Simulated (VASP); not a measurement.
Calculation: PBE GGA, VASP's PBE PAW potentials (set 64) (plane waves; VASP 6.6.1).

A VASP calculation is set up with these files.

**POSCAR**
```
Mg2Ge
4.5304290
  0.0000000000   0.7071067041   0.7071067041
  0.7071067041   0.0000000000   0.7071067041
  0.7071067041   0.7071067041   0.0000000000
Mg Ge
2 1
Cart
  0.3535533521   0.3535533521   0.3535533521
  1.0606600562   1.0606600562   1.0606600562
  0.7071067041   1.4142134082   0.7071067041
```

### KPOINTS
```
Automatic mesh
0
Gamma
7 7 7
0 0 0
```

### INCAR
```
# general
SYSTEM =Mg2Ge
PREC   =Accurate
ENCUT  =400
LREAL  =F
LASPH  =T

# electronic loop
EDIFF  =1E-7
NELM   =100
ALGO   =Normal   # blocked Davidson
LMAXMIX=4

# smearing
ISMEAR =-5

# functional
GGA    =PE   # PBE

# ions
ISIF   =2   # forces and stress, cell fixed

# output
LWAVE  =F
LCHARG =T
LORBIT =11   # lm-projected
NEDOS  =601

# other
LEFG   =T
```

POTCAR, in this order: Mg Ge_d (PBE.64 set). Program: vasp_std.

The run wrote:

OSZICAR:
```
       N       E                     dE             d eps       ncg     rms          rms(c)
DAV:   1     0.738051673310E+02    0.73805E+02   -0.79604E+03   540   0.195E+03
DAV:   2     0.204670697489E+00   -0.73600E+02   -0.71688E+02   535   0.373E+02
DAV:   3    -0.858254361709E+01   -0.87872E+01   -0.87380E+01   655   0.940E+01
DAV:   4    -0.882697445289E+01   -0.24443E+00   -0.24437E+00   620   0.164E+01
DAV:   5    -0.883253240078E+01   -0.55579E-02   -0.55577E-02   654   0.269E+00    0.323E+00
DAV:   6    -0.843180681828E+01    0.40073E+00   -0.57543E-01   645   0.427E+00    0.169E+00
DAV:   7    -0.835050703963E+01    0.81300E-01   -0.28301E-01   625   0.373E+00    0.543E-01
DAV:   8    -0.835134327872E+01   -0.83624E-03   -0.17523E-02   620   0.230E+00    0.125E-01
DAV:   9    -0.835124446253E+01    0.98816E-04   -0.12894E-03   655   0.694E-01    0.256E-02
DAV:  10    -0.835126668935E+01   -0.22227E-04   -0.71872E-05   570   0.742E-02    0.114E-02
DAV:  11    -0.835127298401E+01   -0.62947E-05   -0.12792E-05   590   0.381E-02    0.277E-03
DAV:  12    -0.835127319382E+01   -0.20982E-06   -0.15196E-06   655   0.137E-02    0.121E-03
DAV:  13    -0.835127295714E+01    0.23669E-06   -0.14189E-07   543   0.358E-03    0.398E-04
DAV:  14    -0.835127290408E+01    0.53062E-07   -0.15831E-08   365   0.125E-03
   1 F= -.83512729E+01 E0= -.83512729E+01  d E =0.000000E+00
```

**OUTCAR**
```
------------------------ aborting loop because EDIFF is reached ----------------------------------------
  FORCE on cell =-STRESS in cart. coord.  units (eV):
  Direction    XX          YY          ZZ          XY          YZ          ZX
  --------------------------------------------------------------------------------------
  Total        0.0221643      0.0221643      0.0221643     -0.0000000     -0.0000000      0.0000000
  in kB        0.5400857      0.5400857      0.5400857     -0.0000000     -0.0000000      0.0000000
  external PRESSURE =       0.5400857 kB  Pullay stress =       0.0000000 kB
  volume of cell :       65.75
      direct lattice vectors                 reciprocal lattice vectors
     0.000000000  3.203496718  3.203496718    -0.156079448  0.156079448  0.156079448
     3.203496718  0.000000000  3.203496718     0.156079448 -0.156079448  0.156079448
     3.203496718  3.203496718  0.000000000     0.156079448  0.156079448 -0.156079448
  FREE ENERGIE OF THE ION-ELECTRON SYSTEM (eV)
  ---------------------------------------------------
  free  energy   TOTEN  =        -8.3512729041 eV

  energy  without entropy=       -8.3512729041  energy(sigma->0) =       -8.35127290

 total charge

# of ion       s       p       d       tot
------------------------------------------
    1        0.181   0.136   0.023   0.340
    2        0.181   0.136   0.023   0.340
    3        1.114   1.362   9.961  12.438
--------------------------------------------------
tot          1.476   1.634  10.007  13.117
```
(Selected blocks of OUTCAR.)

OUTCAR:
```
 val. band max:        3.4640213064   @ k =   0.0000   0.0000   0.0000

 cond. band min:       3.7528659048   @ k =   0.4286   0.4286   0.0000


 Fermi energy:         3.4978785370

 k-point     1 :       0.0000    0.0000    0.0000
  band No.  band energies     occupation
      1     -20.2239      2.00000
      2     -20.2239      2.00000
      3     -20.2239      2.00000
      4     -20.2063      2.00000
      5     -20.2063      2.00000
      6      -6.2354      2.00000
      7       3.4640      2.00000
      8       3.4640      2.00000
      9       3.4640      2.00000
     10       4.4433      0.00000
     11       6.2594      0.00000
     12       6.2594      0.00000
     13       6.2594      0.00000

 k-point     2 :       0.1429    0.0000    0.0000
  band No.  band energies     occupation
      1     -20.2237      2.00000
      2     -20.2235      2.00000
      3     -20.2235      2.00000
      4     -20.2061      2.00000
      5     -20.2061      2.00000
      6      -6.0692      2.00000
      7       1.8732      2.00000
      8       3.2678      2.00000
      9       3.2678      2.00000
     10       5.0623      0.00000
     11       6.5943      0.00000
     12       6.5944      0.00000
     13       6.8962      0.00000

 k-point     3 :       0.2857    0.0000    0.0000
  band No.  band energies     occupation
      1     -20.2236      2.00000
      2     -20.2231      2.00000
      3     -20.2231      2.00000
      4     -20.2060      2.00000
      5     -20.2060      2.00000
      6      -5.6183      2.00000
      7       0.0568      2.00000
      8       2.9479      2.00000
      9       2.9479      2.00000
     10       4.7219      0.00000
     11       6.6154      0.00000
     12       6.6154      0.00000
     13       8.4925      0.00000

 k-point     4 :       0.4286    0.0000    0.0000
  band No.  band energies     occupation
      1     -20.2234      2.00000
      2     -20.2226      2.00000
      3     -20.2226      2.00000
...
```

The compound is Mg2Ge in the antifluorite structure. It was relaxed first.
